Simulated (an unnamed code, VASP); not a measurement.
# HfSi2N4: VASP beside the unnamed code, part 2 of 2

One calculation is typed for both programs; each brings its own data sets. How far apart do they land? The cell is taken from a series of runs on this material, whose earlier steps may have relaxed, scaled, displaced or heated it; both programs get it as it stands.

VASP 6.6.1 and the unnamed code.

So far: The structure; the unnamed code: single point, PBE0; VASP: single point, PBE0.

## (3) VASP: single point, PBE0 (continued)

Level of this step: PBE0; plane waves and PAW (Hf_pv, N, Si) (VASP).

Numbers of over 12 decimals in the logs are rounded to 6 here.

OUTCAR, selected parts (step 3):

```text
ion  position               nearest neighbor table
   1  0.000  0.000  0.500-   2 2.14   3 2.14   3 2.14   2 2.14   3 2.14   2 2.14   6 3.46   7 3.46
                             7 3.46   6 3.46   6 3.46   7 3.46
   2  0.333  0.667  0.533-   6 1.75   1 2.14   1 2.14   1 2.14
   3  0.667  0.333  0.467-   7 1.75   1 2.14   1 2.14   1 2.14
   4  0.667  0.333  0.593-   6 1.82   6 1.82   6 1.82
   5  0.333  0.667  0.407-   7 1.82   7 1.82   7 1.82
   6  0.333  0.667  0.580-   2 1.75   4 1.82   4 1.82   4 1.82   1 3.46   1 3.46   1 3.46
   7  0.667  0.333  0.420-   3 1.75   5 1.82   5 1.82   5 1.82   1 3.46   1 3.46   1 3.46

  LATTYP: Found a hexagonal cell.
 ALAT       =     3.0453984534
 C/A-ratio  =    12.1494775039

 Subroutine GETGRP returns: Found 12 space group operations
 (whereof 12 operations were pure point group operations)

The static configuration has the point symmetry D_3d.

 Found      7 irreducible k-points:

   k-points           NKPTS =      7   k-points in BZ     NKDIM =     36   number of bands    NBANDS=     26

   dimension x,y,z NGX =    24 NGY =   24 NGZ =  280
   dimension x,y,z NGXF=    48 NGYF=   48 NGZF=  560

   ENCUT  =  520.0 eV  38.22 Ry    6.18 a.u.   5.66  5.66 68.80*2*pi/ulx,y,z

   NELECT =      38.0000    total number of electrons

 k-points in reciprocal lattice and weights: Automatic mesh
   0.00000000  0.00000000  0.00000000       0.028
   0.16666667  0.00000000  0.00000000       0.167
   0.33333333  0.00000000  0.00000000       0.167
   0.50000000  0.00000000  0.00000000       0.083
   0.16666667  0.16666667  0.00000000       0.167
   0.33333333  0.16666667  0.00000000       0.333
   0.33333333  0.33333333  0.00000000       0.056

  exchange ACFDT corr.  =         0.00000000  see jH, gK, PRB 81, 115126

 dipolmoment           0.000000      0.000000      0.000000 electrons x Angstroem

 average (electrostatic) potential at core
       1 -39.3293       2 -64.6087       3 -64.6087       4 -65.3894       5 -65.3894
       6 -88.5589       7 -88.5589

 E-fermi :  -4.2376

 k-point     1 :       0.0000    0.0000    0.0000
  band No.  band energies     occupation
    ...
     15      -6.9756      2.00000
     16      -6.8337      2.00000
     17      -5.6807      2.00000
     18      -4.2981      2.00000
     19      -4.2981      2.00000
     20       0.6986      0.00000
     21       1.6952      0.00000
     22       1.7065      0.00000
     23       1.7065      0.00000
     24       2.0929      0.00000
    ...

 k-point     2 :       0.1667    0.0000    0.0000
  band No.  band energies     occupation
    ...
     15      -6.8934      2.00000
     16      -6.7685      2.00000
     17      -5.5993      2.00000
     18      -5.4861      2.00000
     19      -4.7540      2.00000
     20       0.5160      0.00000
     21       1.8752      0.00000
     22       2.5214      0.00000
     23       2.5793      0.00000
     24       2.8822      0.00000
    ...

 k-point     3 :       0.3333    0.0000    0.0000
  band No.  band energies     occupation
    ...
     15      -6.9038      2.00000
     16      -6.8233      2.00000
     17      -5.9252      2.00000
     18      -5.3355      2.00000
     19      -5.0353      2.00000
     20      -0.8391      0.00000
     21       1.8058      0.00000
     22       2.4493      0.00000
     23       3.4797      0.00000
     24       4.2072      0.00000
    ...

  Total       -3.3361868     -3.3361868     -3.6624436      0.0000000      0.0000000      0.0000000
  in kB      -17.9862380    -17.9862380    -19.7451723      0.0000000      0.0000000      0.0000000
  external PRESSURE =     -18.5725495 kB  Pullay stress =       0.0000000 kB

  energy-cutoff  :      520.00
  volume of cell :      297.18
      direct lattice vectors                 reciprocal lattice vectors
     3.045398453  0.000000000  0.000000000     0.328364257  0.189581192 -0.000000000
    -1.522699227  2.637392425  0.000000000     0.000000000  0.379162384  0.000000000
     0.000000000  0.000000000 37.000000000     0.000000000 -0.000000000  0.027027027

 POSITION                                       TOTAL-FORCE (eV/Angst)
 -----------------------------------------------------------------------------------
      0.00000      0.00000     18.50000        -0.000000      0.000000      0.000000
     -0.00000      1.75826     19.72531        -0.000000      0.000000     -0.324468
      1.52270      0.87913     17.27469         0.000000      0.000000      0.324468
      1.52270      0.87913     21.95413         0.000000      0.000000     -0.335215
     -0.00000      1.75826     15.04587        -0.000000     -0.000000      0.335215
     -0.00000      1.75826     21.47662         0.000000      0.000000     -0.068474
      1.52270      0.87913     15.52338        -0.000000      0.000000      0.068474
 -----------------------------------------------------------------------------------
    total drift:                               -0.000000     -0.000000      0.000000

  FREE ENERGIE OF THE ION-ELECTRON SYSTEM (eV)
  ---------------------------------------------------
  free  energy   TOTEN  =       -77.8152980098 eV

  energy  without entropy=      -77.8152980098  energy(sigma->0) =      -77.81529801

 vacuum level on the upper side and lower side of the slab         3.204         3.204

 total charge
# of ion       s       p       d       tot
------------------------------------------
    1        0.376   6.875   1.634   8.884
    2        1.245   2.637   0.000   3.882
    3        1.245   2.637   0.000   3.882
    4        1.212   2.603   0.000   3.815
    5        1.212   2.603   0.000   3.815
    6        0.665   0.887   0.000   1.552
    7        0.665   0.887   0.000   1.552
--------------------------------------------------
tot          6.619  19.130   1.634  27.383

[... 3 further parts left out ...]
```

## (4) Comparison

Known differences besides the potentials themselves: exact exchange at q = 0 is treated differently, which shows on coarse meshes; VASP keeps PBE cores, the unnamed code makes them for the functional; fixed occupations in the unnamed code, narrow Gaussian smearing in VASP; the unnamed code cuts the interaction across the vacuum, VASP repeats the sheet with a dipole correction (LDIPOL); the data sets hold 54 valence electrons in the unnamed code (on its PAW soft_1 files) and 38 in VASP; the cutoff is 420 eV in the unnamed code and 520 eV in VASP; VASP takes a coarser grid for exact exchange (PRECFOCK = Fast). Total energies have different zeros and are not compared.

Compared:

```
              quantity  unnamed  VASP  difference
gap on the k mesh (eV)   2.869  2.908      -0.039
```

A gap on the mesh is an upper bound, since the band edges may lie between its points; neither run holds spin-orbit coupling, which can move the band edges of a compound of Hf. Where the cell holds vacuum, a pressure given here is an average over it and none of the material.

## (5) Results

- difference in gap on the k mesh (single point, PBE0): -0.039 eV

In words: The difference in gap on the k mesh is -0.039 eV (single point, PBE0), within the 0.08 eV picked in this series as the mark of a large difference. The data sets hold unlike numbers of valence electrons (54 in the unnamed code and 38 in VASP), so part of the differences may come from the potentials. How closely two codes agree says nothing of how well the functional describes the real material.

Wall times of the underlying runs (PBE0, HfSi2N4, 7 atoms, k-mesh 6×6×1), on shared hosts:

| program | run | cutoff | hardware | wall time |
| --- | --- | --- | --- | --- |
| VASP | SCF | 520 eV | 1 × NVIDIA H100 80GB HBM3 (shared with other runs) with 1 MPI rank × 3 threads of AMD EPYC 7R13 (Zen 3) | not given |
| unnamed code | SCF and bands | 420 eV | 4 threads of Arm Neoverse V2 | 53 s |

[Lines on the potential files, build, host, timing and source positions are cut from VASP's logs without a mark.]

[Logs are printed without paths, hosts, clocks, repeated set-up lines and the standing remarks that a program may print on its own settings, such as how far it seeks lower states.]

[Hosts, paths, dates, database ids (printed as entryN), source tags and the programs' standing remarks are cut or masked in the printed files.]

[VASP runs that did not converge can be left out without a line of their own.]
